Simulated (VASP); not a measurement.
Input:

```xyz
2
Lattice="0.0000 3.0962 3.0962 3.0962 0.0000 3.0962 3.0962 3.0962 0.0000" Properties=species:S:1:pos:R:3 pbc="T T T"
Hg     0.0000     0.0000     0.0000
Se     1.5481     1.5481     1.5481
```

Level of theory: r2SCAN meta-GGA, VASP's PBE PAW potentials (set 64) (plane waves; VASP 6.6.1). Settings: 520 eV cut-off, 11×11×11 Γ-centred mesh, tetrahedra with Blöchl corrections, potentials Hg Se.

Question: Give the energies of bands 2 to 11 at the high-symmetry points, in eV from the Fermi level.

Answer: 
```
band      Γ      X      U      L      W
----  -----  -----  -----  -----  -----
2     -7.10  -6.89  -6.86  -6.94  -6.81
3     -7.10  -6.63  -6.71  -6.94  -6.73
4     -7.10  -6.63  -6.54  -6.36  -6.46
5     -6.40  -6.30  -6.35  -6.36  -6.46
6     -6.40  -6.06  -5.92  -6.11  -5.85
7     -0.71  -4.92  -5.04  -5.25  -5.08
8      0.00  -2.14  -2.69  -0.90  -2.52
9      0.00  -2.14  -1.75  -0.90  -2.28
10     0.00   2.97   3.16   1.39   3.76
11     6.00   3.42   4.82   6.71   5.46
```

It has no gap at this level: it comes out as a metal or semimetal.

The compound is HgSe in the zinc blende structure. It was relaxed first, which changed the volume by +6 %.
